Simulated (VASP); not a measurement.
Data:

```xyz
2
Lattice="1.8217 -3.1553 0.0000 1.8217 3.1553 0.0000 0.0000 0.0000 5.6470" Properties=species:S:1:pos:R:3 pbc="T T T"
Tb     1.8217     1.0518     1.4117
Tb     1.8217    -1.0518     4.2352
```

Computed with PBE GGA, VASP's PBE PAW potentials (set 64) (plane waves; VASP 6.6.1). Settings: 480 eV cut-off, 10×10×6 Γ-centred mesh, first-order Methfessel-Paxton smearing of 0.10 eV, potentials Tb_3.

The 4f electrons are frozen in the core of the lanthanide potential, so 4f levels and their magnetism are missing. Energy and stress use the plane-wave basis of the starting cell.

The ions, cell shape and volume at an external pressure of 15.0 GPa are relaxed. What does this cell relax into?

```xyz
2
Lattice="1.6423 -2.8445 0.0000 1.6423 2.8445 0.0000 0.0000 0.0000 5.3459" Properties=species:S:1:pos:R:3 pbc="T T T"
Tb     1.6423     0.9482     1.3365
Tb     1.6423    -0.9482     4.0095
```
Space group P6_3/mmc (194), at a tolerance of 0.03 Å.

How do energy and volume change from the first to the last step?

The energy (σ→0) changes by +298.2 meV/atom and the volume by -23.1 %, in 10 ionic steps.

```csv
step,E(σ→0) (eV),max force (eV/Å),pressure (GPa),volume (Å³)
1,-9.1190,0.000,0.04,64.92
2,-6.9881,0.000,38.65,40.40
3,-8.5733,0.000,14.43,50.61
4,-8.5438,0.000,14.97,50.29
5,-8.5183,0.000,15.42,50.02
6,-8.5168,0.000,15.40,49.95
7,-8.5043,0.000,15.31,49.75
8,-8.5048,0.000,15.31,49.76
9,-8.5479,0.000,14.57,50.22
10,-8.5227,0.000,15.00,49.95
```

The crystal is elemental Tb in the hcp structure. This run relaxes it under an external pressure of 15 GPa. Symmetry was kept, so distortions that lower it aren't found. Nor are other stackings of the close-packed layers, which real Tb takes up under such pressure: hcp is held here, not the stable phase.
